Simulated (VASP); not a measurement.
Method: PBEsol GGA, VASP's PBE PAW potentials (set 64) (plane waves; VASP).

VASP input:

### KPOINTS
```
Automatic
0
G
10 10 6
```

### INCAR
```
ALGO = Normal
EDIFF = 1E-6
EDIFFG = -0.02
ENCUT = 500
GGA = PS
IBRION = 2
ISIF = 3
ISMEAR = 1
LASPH = .TRUE.
LCHARG = .FALSE.
LMAXMIX = 4
LREAL = .FALSE.
LWAVE = .FALSE.
NELM = 100
NSW = 40
PREC = Accurate
PSTRESS = 100
SIGMA = 0.1
SYSTEM = SnSe2
```

### POSCAR
```
SnSe2
1
    1.8608060823    -3.2230122275     0.0000000000
    1.8608060823     3.2230122275    -0.0000000000
   -0.0000000000     0.0000000000     5.3468206585
Sn Se
1 2
Direct
  0.0000000000   0.0000000000   0.0000000000
  0.3333330000   0.6666670000   0.2970786097
  0.6666670000   0.3333330000   0.7029213903
```

POTCAR, in this order: Sn_d Se (PBE.64 set). Program: vasp_std.

The run wrote:

File OSZICAR:
```
       N       E                     dE             d eps       ncg     rms          rms(c)
DAV:   1     0.193887167251E+03    0.19389E+03   -0.12527E+04  2464   0.182E+03
DAV:   2     0.692602034601E+01   -0.18696E+03   -0.18305E+03  2675   0.405E+02
DAV:   3    -0.122411325339E+02   -0.19167E+02   -0.18381E+02  3064   0.117E+02
DAV:   4    -0.128716011117E+02   -0.63047E+00   -0.62233E+00  3050   0.215E+01
DAV:   5    -0.128840832055E+02   -0.12482E-01   -0.12478E-01  3546   0.315E+00    0.601E+00
DAV:   6    -0.127020399818E+02    0.18204E+00   -0.40682E-01  3691   0.780E+00    0.377E+00
DAV:   7    -0.126769488644E+02    0.25091E-01   -0.12529E-01  3101   0.287E+00    0.894E-01
DAV:   8    -0.126757506183E+02    0.11982E-02   -0.96650E-03  3048   0.108E+00    0.245E-01
DAV:   9    -0.126756804852E+02    0.70133E-04   -0.11680E-03  2733   0.255E-01    0.653E-02
DAV:  10    -0.126756829345E+02   -0.24493E-05   -0.10964E-04  3290   0.844E-02    0.214E-02
DAV:  11    -0.126756892343E+02   -0.62998E-05   -0.17566E-05  2721   0.272E-02    0.688E-03
DAV:  12    -0.126756896636E+02   -0.42924E-06   -0.99954E-07  2089   0.881E-03
   1 F= -.86727587E+01 E0= -.86730170E+01  d E =-.867276E+01
       N       E                     dE             d eps       ncg     rms          rms(c)
DAV:   1    -0.126747126933E+02    0.97654E-03   -0.61508E-03  2607   0.610E-01    0.462E-02
DAV:   2    -0.126747044146E+02    0.82788E-05   -0.39668E-04  3353   0.189E-01    0.236E-02
DAV:   3    -0.126746938178E+02    0.10597E-04   -0.16789E-05  3265   0.589E-02    0.109E-02
DAV:   4    -0.126746915451E+02    0.22726E-05   -0.27894E-06  2629   0.319E-02    0.226E-03
DAV:   5    -0.126746917428E+02   -0.19771E-06   -0.13191E-06  1599   0.102E-02
   2 F= -.86728563E+01 E0= -.86731339E+01  d E =-.975585E-04
```

**OUTCAR**
```
------------------------ aborting loop because EDIFF is reached ----------------------------------------
  FORCE on cell =-STRESS in cart. coord.  units (eV):
  Direction    XX          YY          ZZ          XY          YZ          ZX
  --------------------------------------------------------------------------------------
  Total        4.0382783      4.0382827      4.0364151      0.0000000      0.0000000      0.0000000
  in kB      100.9106516    100.9107611    100.8640942      0.0000000      0.0000000      0.0000000
  external PRESSURE =       0.8951690 kB  Pullay stress =     100.0000000 kB
  volume of cell :       64.12
      direct lattice vectors                 reciprocal lattice vectors
     1.861075620 -3.223479280 -0.000000000     0.268661840 -0.155111901  0.000000000
     1.861075620  3.223479280 -0.000000000     0.268661840  0.155111901 -0.000000000
     0.000000000  0.000000000  5.343808856     0.000000000  0.000000000  0.187132442
 POSITION                                       TOTAL-FORCE (eV/Angst)
 -----------------------------------------------------------------------------------
      1.86108      3.22348     -0.00000        -0.000000      0.000000      0.000000
      1.86108      1.07450      1.58577         0.000000     -0.000000     -0.013760
      1.86108     -1.07450      3.75804        -0.000000      0.000000      0.013760
 -----------------------------------------------------------------------------------
    total drift:                                0.000000      0.000000     -0.000000
  FREE ENERGIE OF THE ION-ELECTRON SYSTEM (eV)
  ---------------------------------------------------
  free  energy   TOTEN  =       -12.6746917428 eV

  energy  without entropy=      -12.6755247821  energy(sigma->0) =      -12.67496942
  enthalpy is  TOTEN    =        -8.6728562530 eV   P V=        4.0018354898

 reached required accuracy - stopping structural energy minimisation
```
(Selected blocks of OUTCAR.)

### CONTCAR
```
SnSe2
   1.00000000000000
     1.8610756195321239   -3.2234792798934264   -0.0000000000000000
     1.8610756195321239    3.2234792798934264   -0.0000000000000000
     0.0000000000000000    0.0000000000000000    5.3438088558127488
  Sn              Se
     1     2
Direct
     0.0000000000000000    1.0000000000000000    0.0000000000000000
     0.3333330000000032    0.6666669999999968    0.2967484490472732
     0.6666669999999968    0.3333330000000032    0.7032515509527268
```

**OUTCAR**
```
 val. band max:        6.7367221327   @ k =   0.0000   0.3000   0.3333

 cond. band min:       6.8822822762   @ k =   0.4000   0.2000   0.0000


 Fermi energy:         6.8048827667

 k-point     1 :       0.0000    0.0000    0.0000
  band No.  band energies     occupation
      1     -14.8787      2.00000
      2     -14.8787      2.00000
      3     -14.8345      2.00000
      4     -14.8140      2.00000
      5     -14.8140      2.00000
      6      -8.5907      2.00000
      7      -5.8640      2.00000
      8      -1.0966      2.00000
      9       5.3832      2.00000
     10       5.3832      2.00000
     11       5.7045      2.00000
     12       5.7046      2.00000
     13       6.6963      2.06383
     14       7.4699     -0.00000
     15       9.6061      0.00000
     16      11.2985      0.00000
     17      11.2985      0.00000

 k-point     2 :       0.1000    0.0000    0.0000
  band No.  band energies     occupation
      1     -14.8845      2.00000
      2     -14.8738      2.00000
      3     -14.8309      2.00000
      4     -14.8174      2.00000
      5     -14.8134      2.00000
      6      -8.4795      2.00000
      7      -5.8017      2.00000
      8      -1.0037      2.00000
      9       4.1277      2.00000
     10       4.8162      2.00000
     11       5.0627      2.00000
     12       6.1153      2.00000
     13       7.0355     -0.00526
     14       8.4496     -0.00000
     15       9.9400      0.00000
     16      10.7779      0.00000
     17      11.3285      0.00000

 k-point     3 :       0.2000    0.0000    0.0000
  band No.  band energies     occupation
      1     -14.9016      2.00000
      2     -14.8632      2.00000
      3     -14.8286      2.00000
      4     -14.8171      2.00000
      5     -14.8099      2.00000
      6      -8.1538      2.00000
      7      -5.6509      2.00000
      8      -0.7690      2.00000
      9       2.5497      2.00000
     10       3.9569      2.00000
     11       4.1277      2.00000
...
```

Without a dispersion term in the relaxation, distances and binding between the weakly bound layers, chains or molecules are unreliable, and so is what depends on them. Unless said otherwise, spin-orbit coupling is left out, though it shifts the bands of the heavy elements here.

The compound is SnSe2 in the 1T layered structure. This run relaxes it under an external pressure of 10 GPa. It comes out metallic at this level: band 13 lies below the Fermi energy at Γ and above it at the next k-point. The printed "val. band max" and "cond. band min" are only the mesh levels nearest the Fermi energy, and their difference isn't a band gap. Symmetry was kept, so distortions that lower it aren't found.
